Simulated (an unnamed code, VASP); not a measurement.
# AlGa8N9 (random wurtzite alloy of AlN and GaN): VASP beside the unnamed code, part 3 of 3

One calculation is typed for both programs; each brings its own data sets. How far apart do they land? The cell is taken from a series of runs on this material, whose earlier steps may have relaxed, scaled, displaced or heated it; both programs get it as it stands.

VASP 6.6.1 and the unnamed code.

So far. Step 5 (VASP: single point, PBE, pair 2): The run ends at a pressure of -0.13 GPa, with forces up to 0.020 eV/Å.

### Step 6. The unnamed code: single point, PBE, pair 2

Level of this step: the unnamed code beside VASP: Kohn-Sham DFT, plane waves, PBE (unnamed code).

The same cell, functional, mesh and smearing now go to the unnamed code, which takes its cutoff from its data sets.

The cell is taken from a series of runs on this material, whose earlier steps may have relaxed, scaled, displaced or heated it; both programs get it as it stands.

File input.yaml:

```yaml
crystal:
  lattice:
    - [9.64748, -0.00023, -3.0e-05]
    - [-4.82394, 8.35529, 3.0e-05]
    - [-3.0e-05, 1.0e-05, 10.39611]
  atoms:
    - { symbol: Ga, position: [0.00107, 0.00102, 0.99884] }
    - { symbol: "N", position: [0.11102, 0.22311, 0.06098] }
    - { symbol: Ga, position: [0.11111, 0.22303, 0.25012] }
    - { symbol: "N", position: [0.00057, 0.00073, 0.31148] }
    - { symbol: Ga, position: [0.00092, 0.00152, 0.50116] }
    - { symbol: "N", position: [0.1113, 0.22265, 0.56721] }
    - { symbol: Al, position: [0.11123, 0.22364, 0.75086] }
    - { symbol: "N", position: [0.00296, 0.00639, 0.80906] }
    - { symbol: Ga, position: [0.00097, 0.33464, 0.99784] }
    - { symbol: "N", position: [0.11136, 0.55588, 0.06207] }
    - { symbol: Ga, position: [0.11217, 0.55636, 0.25142] }
    - { symbol: "N", position: [0.00048, 0.33406, 0.31303] }
    - { symbol: Ga, position: [0.00207, 0.33524, 0.50251] }
    - { symbol: "N", position: [0.11708, 0.55917, 0.56517] }
    - { symbol: Al, position: [0.11168, 0.55556, 0.74975] }
    - { symbol: "N", position: [0.00609, 0.33724, 0.80661] }
    - { symbol: Ga, position: [0.00133, 0.66763, 0.99886] }
    - { symbol: "N", position: [0.11637, 0.89199, 0.05837] }
    - { symbol: Ga, position: [0.11137, 0.88953, 0.24893] }
    - { symbol: "N", position: [0.00054, 0.66759, 0.31161] }
    - { symbol: Ga, position: [0.00177, 0.66715, 0.50123] }
    - { symbol: "N", position: [0.11163, 0.88971, 0.56218] }
    - { symbol: Ga, position: [0.11219, 0.88993, 0.75127] }
    - { symbol: "N", position: [0.00315, 0.66404, 0.80869] }
    - { symbol: Al, position: [0.33346, 0.00033, 0.00095] }
    - { symbol: "N", position: [0.44143, 0.21731, 0.05866] }
    - { symbol: Ga, position: [0.44404, 0.22245, 0.24884] }
    - { symbol: "N", position: [0.33333, 0.00057, 0.311] }
    - { symbol: Ga, position: [0.33347, 0.99976, 0.49999] }
    - { symbol: "N", position: [0.44429, 0.22233, 0.56182] }
    - { symbol: Ga, position: [0.44321, 0.22172, 0.75114] }
    - { symbol: "N", position: [0.33367, 0.00032, 0.81716] }
    - { symbol: Ga, position: [0.33317, 0.3333, 0.99896] }
    - { symbol: "N", position: [0.44381, 0.55608, 0.06134] }
    - { symbol: Ga, position: [0.44354, 0.5565, 0.2513] }
    - { symbol: "N", position: [0.3333, 0.33353, 0.3116] }
    - { symbol: Ga, position: [0.33255, 0.33396, 0.50122] }
    - { symbol: "N", position: [0.44167, 0.5589, 0.55893] }
    - { symbol: Ga, position: [0.44257, 0.55549, 0.74881] }
    - { symbol: "N", position: [0.328, 0.33148, 0.80895] }
    - { symbol: Ga, position: [0.33298, 0.66785, 0.99896] }
    - { symbol: "N", position: [0.44129, 0.89153, 0.05974] }
    - { symbol: Ga, position: [0.44348, 0.88819, 0.25015] }
    - { symbol: "N", position: [0.33324, 0.66747, 0.31784] }
    - { symbol: Al, position: [0.33252, 0.66705, 0.50227] }
    - { symbol: "N", position: [0.44157, 0.88404, 0.5599] }
    - { symbol: Ga, position: [0.44289, 0.88867, 0.75005] }
    - { symbol: "N", position: [0.32768, 0.66437, 0.80936] }
    - { symbol: Ga, position: [0.6656, 0.00034, 0.99998] }
    - { symbol: "N", position: [0.77897, 0.22329, 0.06043] }
    - { symbol: Ga, position: [0.77867, 0.22316, 0.25001] }
    - { symbol: "N", position: [0.66636, 0.00042, 0.31047] }
    - { symbol: Ga, position: [0.66551, 0.99962, 0.49988] }
    - { symbol: "N", position: [0.77781, 0.22265, 0.56083] }
    - { symbol: Ga, position: [0.77949, 0.22362, 0.74983] }
    - { symbol: "N", position: [0.66623, 0.00043, 0.81079] }
    - { symbol: Ga, position: [0.66603, 0.33318, 0.9999] }
    - { symbol: "N", position: [0.77846, 0.55643, 0.06049] }
    - { symbol: Ga, position: [0.77827, 0.55637, 0.24986] }
    - { symbol: "N", position: [0.66636, 0.33367, 0.31034] }
    - { symbol: Ga, position: [0.66641, 0.33366, 0.49972] }
    - { symbol: "N", position: [0.77796, 0.5562, 0.56069] }
    - { symbol: Ga, position: [0.77868, 0.55608, 0.7497] }
    - { symbol: "N", position: [0.66674, 0.33378, 0.81105] }
    - { symbol: Ga, position: [0.66641, 0.66711, 0.99978] }
    - { symbol: "N", position: [0.77831, 0.88976, 0.06052] }
    - { symbol: Ga, position: [0.77822, 0.88964, 0.24989] }
    - { symbol: "N", position: [0.6667, 0.66721, 0.31072] }
    - { symbol: Ga, position: [0.66586, 0.66715, 0.49979] }
    - { symbol: "N", position: [0.77787, 0.8895, 0.56088] }
    - { symbol: Ga, position: [0.77866, 0.89028, 0.74975] }
    - { symbol: "N", position: [0.66612, 0.66689, 0.81046] }
kpoints:
  mp_grid: { grid: [1, 1, 1] }
hamiltonian:
  xc: pbe
  pseudopotentials: { kind: paw, paw: { folder: soft_1 } }
scf:
  occupations: { method: fermi_dirac, width: 0.025 }
output:
  forces: true
  stress: true
  populations: true
  dos:
    method: { smearing: { sigma: 0.08 } }
    de: 0.1
    projected: { site_lists: { Al: [Al], Ga: [Ga], "N": ["N"] } }
  eigenvalues: true
  write_density: true
  write_potential: true
  volumetric_format: npy
```

The run is started by

```
$ dft run input.yaml --threads 4 --pin off --max-ram 8192MiB --backend cpu --events-out ev --progress --plain --runs-dir out
```

Numbers of over 12 decimals in the logs are rounded to 6 here.

Log:

```text
[...]
Crystal: 72 atoms, lattice volume = 837.993 Å³
Basis set: ecut = 420 eV, 16397 PW (Γ), exchange–correlation on 144×144×144 points (8 copies of the dense FFT grid, shifted against one another)
Bands: 376, of which v1, the nominal top of the filled ones, is band 304 counted from 1 (303 counted from 0)
Symmetry: 1 space group operations
[...]
k-points: 1
[...]
--- Löwdin populations: 72 sites ---
  site symbol       q [e]
     0     Ga     12.1987
     1      N      5.7812
     2     Ga     12.1954
     3      N      5.7787
     4     Ga     12.1939
     5      N      5.8406
     6     Al      1.8947
     7      N      5.8374
[...]
68     Ga     12.1936
    69      N      5.7809
    70     Ga     12.1965
    71      N      5.7765
  spilling = 0.001848 (of n_electrons = 608.000000)
[key lines of the parts left out:]
SCF converged after 11 iterations
Free energy (F): -137065.340458 eV
Fermi energy:    10.051327 eV
P = ⅓ Tr σ = 0.0000 GPa (0.000 kbar)
```

The job ended after 17 s (4 threads of Arm Neoverse V1, shared host; peak memory 1.3 GiB).

### Step 7. Differences

What differs besides the data sets and the points named for the pairs above, as far as they apply: the cutoff is 420 eV in the unnamed code and 600 eV in VASP (PREC = Accurate, projectors in real space). Total energies have different zeros and are not compared.

Both answers:

```tsv
quantity	unnamed code	VASP	difference
pressure (GPa)	0.00	-0.13	+0.13
gap on the k mesh (eV)	1.930	1.934	-0.004
```

The largest component of a force difference here is 15 meV/Å. A gap on the mesh is an upper bound, since the band edges may lie between its points.

### Step 8. What came out

```json
{
 "r.m.s. force difference (single point, PBE, pair 1)": "0.95 % of the r.m.s. force",
 "difference in gap on the k mesh (single point, PBE, pair 2)": "-0.0041 eV"
}
```

The r.m.s. force difference is 0.95 % of the r.m.s. force (single point, PBE, pair 1), within the 3 % picked in this series as the mark of a large difference. How closely two codes agree says nothing of how well the functional describes the real material.

[Lines on the potential files, build, host, timing and source positions are cut from VASP's logs without a mark.]

[Logs are printed without paths, hosts, clocks, repeated set-up lines and the standing remarks that a program may print on its own settings, such as how far it seeks lower states.]

[Hosts, paths, dates, database ids (printed as entryN), source tags and the programs' standing remarks are cut or masked in the printed files.]

[VASP runs that did not converge can be left out without a line of their own.]
